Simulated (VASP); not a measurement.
VASP runs on Ga₂O₃ (space group R-3c) share one base input (LDA (Ceperley-Alder, Perdew-Zunger), plane waves, VASP's LDA PAW potentials (set 64)) and change the settings named in each case.

### INCAR
```
SYSTEM = Ga2O3
PREC = Accurate; ENCUT = 400; LREAL = .FALSE.
LASPH = .TRUE.
EDIFF = 1E-6; NELM = 100; ALGO = Normal
LMAXMIX = 4
ISMEAR = 0; SIGMA = 0.01
ISIF = 2
LWAVE = .FALSE.; LCHARG = .FALSE.
```

### KPOINTS
```
Automatic mesh
0
Gamma
6 6 6
0.5 0.5 0.5
```

### POSCAR
```
Ga2O3
1
    2.5244370000     1.4574840000     4.5297310000
   -2.5244370000     1.4574840000     4.5297310000
    0.0000000000    -2.9149680000     4.5297310000
Ga O
4 6
Direct
  0.8555900000   0.8555900000   0.8555900000
  0.1444100000   0.1444100000   0.1444100000
  0.6444100000   0.6444100000   0.6444100000
  0.3555900000   0.3555900000   0.3555900000
  0.7500000000   0.4468400000   0.0531600000
  0.2500000000   0.5531600000   0.9468400000
  0.0531600000   0.7500000000   0.4468400000
  0.9468400000   0.2500000000   0.5531600000
  0.4468400000   0.0531600000   0.7500000000
  0.5531600000   0.9468400000   0.2500000000
```

POTCAR, in this order: Ga_d O (LDA.64 set). Program: vasp_std.

```json
[
 {"change": "base run", "E (eV/atom)": "-6.8210", "P (GPa)": "-17.11", "largest force (eV/Å)": "0.038", "gap on the mesh (eV)": "2.66"},
 {"change": "NBANDS = 44", "E (eV/atom)": "-6.8210", "P (GPa)": "-17.20", "largest force (eV/Å)": "0.039", "gap on the mesh (eV)": "-"},
 {"change": "KPOINTS 6×6×6 Γ-centred mesh", "E (eV/atom)": "-6.8211", "P (GPa)": "-17.10", "largest force (eV/Å)": "0.039", "gap on the mesh (eV)": "2.41"},
 {"change": "IVDW = 12 (refused)", "E (eV/atom)": "-", "P (GPa)": "-", "largest force (eV/Å)": "-", "gap on the mesh (eV)": "-"},
 {"change": "GGA = PE, GGA_COMPAT = .FALSE., LNONCOLLINEAR = .TRUE., LSORBIT = .TRUE., MAGMOM = 0.0 0.0 0.0 0.0 0.0 0.0 0.0 0.0 0.0 0.0 0.0 0.0 0.0 0.0 0.0 0.0 0.0 0.0 0.0 0.0 0.0 0.0 0.0 0.0 0.0 0.0 0.0 0.0 0.0 0.0, POTCAR Ga_d O (PBE.64 set), program vasp_ncl", "E (eV/atom)": "-5.9517", "P (GPa)": "-4.05", "largest force (eV/Å)": "0.055", "gap on the mesh (eV)": "2.71"},
 {"change": "KPOINTS 8×8×8 Γ-centred mesh shifted by (0.5, 0.5, 0.5)", "E (eV/atom)": "-6.8210", "P (GPa)": "-17.11", "largest force (eV/Å)": "0.038", "gap on the mesh (eV)": "2.57"}
]
```
 Energies of different potentials or functionals have different zeros.

The structure comes from a computed database's Ga2O3 entry; how it stands against other phases isn't given here. The cell was not relaxed at this level.
